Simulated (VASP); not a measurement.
# BeTe2S (P1) in VASP: single point with r2SCAN

Aim: the single point of BeTe2S with r2SCAN.

Program: VASP 6.6.1. These are calculated values, not measurements. Logs are shortened: lines on timing, memory, paths and dates and some standing lists are left out, and cuts for length are marked.

**1. Starting point**

The typed cell holds 8 atoms: a = 4.039 Å, b = 11.888 Å, c = 4.096 Å, α = 88.88°, β = 87.68°, γ = 83.45°.

The cell was built by a generator and needn't be a form met in nature.

**2. Single point, r2SCAN**

Input file POSCAR:

```
BeTe2S
1.0
    4.0362205200      0.1130657400     -0.0825312000
    1.6838082000    -11.7676081200     -0.1205209100
    0.0827600700     -0.0268795600     -4.0953960800
Te S Be
4 2 2
Direct
    0.9618070000      0.1455630000      0.7774690000
    0.0908040000      0.8297560000      0.2548810000
    0.5889680000      0.8567040000      0.8152790000
    0.4055920000      0.1423270000      0.2331880000
    0.2777700000      0.4140730000      0.7604990000
    0.6943640000      0.6059770000      0.2251400000
    0.2327660000      0.6273140000      0.7336480000
    0.8043510000      0.3465940000      0.1766750000
```

Input file INCAR.step1:

```
PREC = Accurate ; ENCUT = 520
ISMEAR = -1 ; SIGMA = 0.1
LREAL = F ; LASPH = T
NELM = 100 ; NBANDS = 30
GGA = PE ; ALGO = Normal
EDIFF = 1E-4 ; LWAVE = T
LCHARG = F
```

Input file INCAR.step2:

```
PREC = Accurate ; ENCUT = 520
EDIFF = 1E-6 ; ISMEAR = -1
SIGMA = 0.1 ; LREAL = F
LASPH = T ; NELM = 100
ALGO = Normal ; ISIF = 2
LWAVE = F ; LCHARG = T
METAGGA = R2SCAN ; LMIXTAU = T
LELF = T ; LVHAR = T
NBANDS = 30 ; ISTART = 1
```

Input file KPOINTS:

```
Automatic mesh
0
Gamma
  5 2 5
  0 0 0.5
```

Potentials or basis: VASP PAW PBE potentials, release 64 (Te, S, Be).

On the command line:

```
cat potpaw_PBE.64/Te/POTCAR potpaw_PBE.64/S/POTCAR potpaw_PBE.64/Be/POTCAR > POTCAR
cp INCAR.step1 INCAR
mpirun -np 1 vasp_std > vasp.out
cp INCAR.step2 INCAR
mpirun -np 1 vasp_std > vasp.out
```

OUTCAR:

```text
PREC = Accurate
   ENCUT = 520
   EDIFF = 1E-6
   ISMEAR = -1
   LREAL = F
   LASPH = T
   NELM = 100
   ISIF = 2
   METAGGA = R2SCAN
   ISTART = 1

 ion  position               nearest neighbor table
   1  0.962  0.146  0.777-   4 2.64   4 2.80   4 2.87   8 2.92   4 3.23
   2  0.091  0.830  0.255-   3 2.69   3 2.75   3 3.00   3 3.16
   3  0.589  0.857  0.815-   2 2.69   2 2.75   2 3.00   2 3.16
   4  0.406  0.142  0.233-   1 2.64   1 2.80   1 2.87   1 3.23
   5  0.278  0.414  0.760-   7 2.52
   6  0.694  0.606  0.225-
   7  0.233  0.627  0.734-   5 2.52
   8  0.804  0.347  0.177-   1 2.92

  Warning from LATTYP: Got some problem with cell dimensions!
  Tried to take original basis but could not verify dimensions!
  LATTYP: Found a triclinic cell.
 ALAT       =     4.0386472174
 B/A-ratio  =     3.3647904801
 C/A-ratio  =     1.0142803211
 COS(alpha) =     0.0069836925
 COS(beta)  =     0.0404384156
 COS(gamma) =     0.4946192229

  Lattice vectors:

 A1 = (  -4.0362205200,  -0.1130657400,   0.0825312000)
 A2 = (  -6.3886328400, -11.9937396000,   0.0445414900)
 A3 = (  -0.0827600700,   0.0268795600,   4.0953960800)

Analysis of symmetry for initial positions (statically):
=====================================================================
 Subroutine PRICEL returns:
 Original cell was already a primitive cell.

 Routine SETGRP: Setting up the symmetry group for a
 triclinic supercell.

 Subroutine GETGRP returns: Found  1 space group operations
 (whereof  1 operations were pure point group operations)
 out of a pool of  2 trial point group operations.

The static configuration has the point symmetry C_1 .

Analysis of symmetry for dynamics (positions and initial velocities):
=====================================================================
 Subroutine PRICEL returns:
 Original cell was already a primitive cell.

 Routine SETGRP: Setting up the symmetry group for a
 triclinic supercell.

 Subroutine GETGRP returns: Found  1 space group operations
 (whereof  1 operations were pure point group operations)
 out of a pool of  2 trial point group operations.

The dynamic configuration has the point symmetry C_1 .

 Subroutine INISYM returns: Found  1 space group operations
 (whereof  1 operations are pure point group operations),
 and found     1 'primitive' translations

----------------------------------------------------------------------------------------

                                     Primitive cell

  volume of cell :     195.2065

  direct lattice vectors                    reciprocal lattice vectors
     4.036220520  0.113065740 -0.082531200     0.246865657  0.035274890  0.004757158
     1.683808200-11.767608120 -0.120520910     0.002383463 -0.084644174  0.000603715
     0.082760070 -0.026879560 -4.095396080    -0.005045025  0.001780075 -0.244290260

  length of vectors
     4.038647217 11.888075379  4.096320397     0.249418526  0.084679877  0.244348833

  position of ions in fractional coordinates (direct lattice)
     0.961807000  0.145563000  0.777469000
     0.090804000  0.829756000  0.254881000
     0.588968000  0.856704000  0.815279000
     0.405592000  0.142327000  0.233188000
     0.277770000  0.414073000  0.760499000
     0.694364000  0.605977000  0.225140000
     0.232766000  0.627314000  0.733648000
     0.804351000  0.346594000  0.176675000

  ion indices of the primitive-cell ions
   primitive index   ion index
                 1           1
                 2           2
                 3           3
                 4           4
                 5           5
                 6           6
                 7           7
                 8           8

----------------------------------------------------------------------------------------

 KPOINTS: Automatic mesh

Automatic generation of k-mesh.
 Grid dimensions read from file:
 generate k-points for:    5    2    5

 Generating k-lattice:

  Cartesian coordinates                     Fractional coordinates (reciprocal lattice)
     0.049373131  0.007054978  0.000951432     0.200000000 -0.000000000 -0.000000000
     0.001191731 -0.042322087  0.000301858     0.000000000  0.500000000 -0.000000000
    -0.001009005  0.000356015 -0.048858052    -0.000000000  0.000000000  0.200000000

  Length of vectors
     0.049883705  0.042339938  0.048869767

  Shift w.r.t. Gamma in fractional coordinates (k-lattice)
     0.000000000  0.000000000  0.500000000

 Subroutine IBZKPT returns following result:
 ===========================================

 Found     26 irreducible k-points:

 Following reciprocal coordinates:
            Coordinates               Weight
  0.000000  0.000000  0.100000      2.000000
  0.200000  0.000000  0.100000      2.000000
  0.400000  0.000000  0.100000      2.000000
 -0.400000 -0.000000  0.100000      2.000000
 -0.200000 -0.000000  0.100000      2.000000
 -0.000000  0.500000  0.100000      2.000000
[... 16 lines left out ...]
  0.400000  0.000000  0.500000      2.000000
  0.000000  0.500000  0.500000      1.000000
 [... further k-points ...]
   k-points           NKPTS =     26   k-points in BZ     NKDIM =     26   number of bands    NBANDS=     30
   number of dos      NEDOS =    301   number of ions     NIONS =      8
   total plane-waves  NPLWV =  81000
   dimension x,y,z NGX =    30 NGY =   90 NGZ =   30
   dimension x,y,z NGXF=    60 NGYF=  180 NGZF=   60
   ions per type =               4   2   2
   NGX,Y,Z   is equivalent  to a cutoff of  12.35, 12.59, 12.18 a.u.
   NGXF,Y,Z  is equivalent  to a cutoff of  24.70, 25.17, 24.35 a.u.
 SYSTEM =  unknown system
   PREC   = accura    normal or accurate (medium, high low for compatibility)
   ISTART =      1    job   : 0-new  1-cont  2-samecut
   ICHARG =      0    charge: 1-file 2-atom 10-const
   ISPIN  =      1    spin polarized calculation?
   LNONCOLLINEAR =      F non collinear calculations
   LSORBIT =      F    spin-orbit coupling
   LASPH  =      T    aspherical Exc in radial PAW
   ENCUT  =  520.0 eV  38.22 Ry    6.18 a.u.   7.51 22.10  7.62*2*pi/ulx,y,z
   NELM   =    100;   NELMIN=  2; NELMDL=  0     # of ELM steps
   EDIFF  = 0.1E-05   stopping-criterion for ELM
   LREAL  =      F    real-space projection
   EDIFFG = 0.1E-04   stopping-criterion for IOM
   NSW    =      0    number of steps for IOM
   IBRION =     -1    ionic relax: 0-MD 1-quasi-New 2-CG
   NFREE  =      0    steps in history (QN), initial steepest desc. (CG)
   ISIF   =      2    stress and relaxation
   ISYM   =      2    0-nonsym 1-usesym 2-fastsym
   POTIM  = 0.5000    time-step for ionic-motion
   TEBEG  =    0.0;   TEEND  =   0.0 temperature during run
   PSTRESS=    0.0 pullay stress
   NELECT =      40.0000    total number of electrons
   NUPDOWN=      -1.0000    fix difference up-down
   EMIN   =  10.00;   EMAX   =-10.00  energy-range for DOS
   EFERMI =   0.00;   METHOD = LEGACY
   ISMEAR =    -1;   SIGMA  =   0.10  broadening in eV -4-tet -1-fermi 0-gaus
   EFERMI_NEDOS =   21; number of points for ismear=-14 and -15
   IALGO  =     38    algorithm
   IMIX   =      4    mixing-type and parameters
     AMIX     =   0.40;   BMIX     =  1.00
     AMIX_MAG =   1.60;   BMIX_MAG =  1.00
  volume/ion in A,a.u.               =      24.40       164.66
  Fermi-wavevector in a.u.,A,eV,Ry     =   0.965154  1.823877 12.674137  0.931523
  Thomas-Fermi vector in A             =   2.094847
   LORBIT       =      0    0 simple, 1 ext, 2 COOP (PROOUT), +10 PAW based schemes
   METAGGA = R2SCAN    functional components
   LHFCALC =     F    Hartree Fock is set to
   AEXX    =    0.0000 exact exchange contribution
   IVDW    =     0    specifies the selected vdW correction
   LEPSILON=     F    determine dielectric tensor
   LRPA    =     F    only Hartree local field effects (RPA)
 non-spin polarized calculation
  energy-cutoff  :      520.00
  volume of cell :      195.21
 maximum number of plane-waves:      5279
 NGX is ok and might be reduce to    30
   NGX = 15   NGY = 45   NGZ = 15

 number of electron      40.0000001 magnetization

 Free energy of the ion-electron system (eV)
  ---------------------------------------------------
  ext. energy  EPLUGINS =         0.00000000
  ---------------------------------------------------
  free energy    TOTEN  =      -120.46522681 eV

  energy without entropy =     -120.27840006  energy(sigma->0) =     -120.37181344

 E-fermi :   5.6069     XC(G=0):  -9.8210

 val. band max:        5.6020006376   @ k =   0.0000   0.0000   0.1000
 cond. band min:       5.6185491597   @ k =   0.0000   0.0000   0.3000
 fundamental gap:      0.0165485222
 Fermi energy:         5.6068958471

 k-point     1 :       0.0000    0.0000    0.1000
  band No.  band energies     occupation
      1      -9.9396      2.00000
      2      -9.5303      2.00000
      3      -6.7153      2.00000
      4      -5.9168      2.00000
      5      -3.1722      2.00000
      6      -3.0681      2.00000
[... 22 lines left out ...]
     29      10.2136      0.00000
     30      10.6528      0.00000

 k-point     2 :       0.2000    0.0000    0.1000
  band No.  band energies     occupation
      1      -9.6012      2.00000
      2      -9.1850      2.00000
      3      -6.5771      2.00000
      4      -5.8919      2.00000
      5      -4.2106      2.00000
      6      -4.0265      2.00000
[... 22 lines left out ...]
     29      10.3283      0.00000
     30      10.4835      0.00000

 k-point     3 :       0.4000    0.0000    0.1000
  band No.  band energies     occupation
      1      -8.6435      2.00000
      2      -8.1448      2.00000
      3      -6.4544      2.00000
      4      -6.2181      2.00000
      5      -6.0395      2.00000
      6      -5.8237      2.00000
[... 682 lines left out ...]
     29      11.4212      0.00000
     30      11.5708      0.00000

 k-point    24 :       0.0000    0.5000    0.5000
  band No.  band energies     occupation
      1      -8.4624      2.00000
      2      -8.1428      2.00000
      3      -6.9204      2.00000
      4      -6.4802      2.00000
      5      -6.0980      2.00000
      6      -5.8706      2.00000
[... 22 lines left out ...]
     29       9.9486      0.00000
     30       9.9754      0.00000

 [... further k-points ...]

------------------------ aborting loop because EDIFF is reached ----------------------------------------

  FORCE on cell =-STRESS in cart. coord.  units (eV):
  Direction    XX          YY          ZZ          XY          YZ          ZX
  --------------------------------------------------------------------------------------
  -------------------------------------------------------------------------------------
  Total        4.0657421     -2.9173228      5.0379646      2.0003014      0.5812625      0.0553689
  in kB       33.3699974    -23.9442275     41.3496137     16.4176800      4.7707716      0.4544460
  external PRESSURE =      16.9251278 kB  Pullay stress =       0.0000000 kB

 VOLUME and BASIS-vectors are now :
 -----------------------------------------------------------------------------
  energy-cutoff  :      520.00
  volume of cell :      195.21
      direct lattice vectors                 reciprocal lattice vectors
     4.036220520  0.113065740 -0.082531200     0.246865657  0.035274890  0.004757158
     1.683808200-11.767608120 -0.120520910     0.002383463 -0.084644174  0.000603715
     0.082760070 -0.026879560 -4.095396080    -0.005045025  0.001780075 -0.244290260

 POSITION                                       TOTAL-FORCE (eV/Angst)
 -----------------------------------------------------------------------------------
      4.19151     -1.62508     -3.28097        -1.613880     -0.321654      1.469465
      1.78475     -9.76083     -1.15134        -0.198448      0.599393     -2.140697
      3.88720    -10.03668     -3.49075        -0.129223     -0.979054      1.993185
      1.89601     -1.63526     -1.00562         1.902328      0.045344     -1.794596
      1.88130     -4.86168     -3.18737        -0.116988     -0.785873     -0.899783
      3.84159     -7.05844     -1.05238        -0.519846      0.660355      0.056064
      2.05649     -7.37539     -3.09939         0.760349      2.354396     -0.049977
      3.84476     -3.99239     -0.83171        -0.084293     -1.572905      1.366339
 -----------------------------------------------------------------------------------
    total drift:                               -0.000132     -0.000082     -0.000031

  FREE ENERGIE OF THE ION-ELECTRON SYSTEM (eV)
  ---------------------------------------------------
  free  energy   TOTEN  =      -120.4652268123 eV

  energy  without entropy=     -120.2784000623  energy(sigma->0) =     -120.37181344
```

It took 5.1 min on 1 thread of Intel Xeon 6975P-C (Granite Rapids), shared host; peak memory 0.37 GiB.

What came out:

- Free energy: -120.4652 eV
- Pressure: 1.7 GPa
- Largest force: 2.616 eV/Å
- Band gap on the k mesh: none (metal or under the smearing width)

Forces on the atoms (eV/Å):
```
Te  -1.614 -0.322  1.469
Te  -0.198  0.599 -2.141
Te  -0.129 -0.979  1.993
Te   1.902  0.045 -1.795
S   -0.117 -0.786 -0.900
S   -0.520  0.660  0.056
Be   0.760  2.354 -0.050
Be  -0.084 -1.573  1.366
```

Levels at points of the mesh, in eV from the Fermi level:
```
           k point  band 18  band 19  band 20  band 21  band 22  band 23
(0.00, 0.00, 0.50)    -1.03    -0.80    -0.73    -0.48    -0.36    -0.25
(0.00, 0.50, 0.50)    -0.96    -0.73    -0.70    -0.49    -0.28     0.10
```

Caveat: the PAW data sets were made with another functional, which shifts forces and pressure a little.
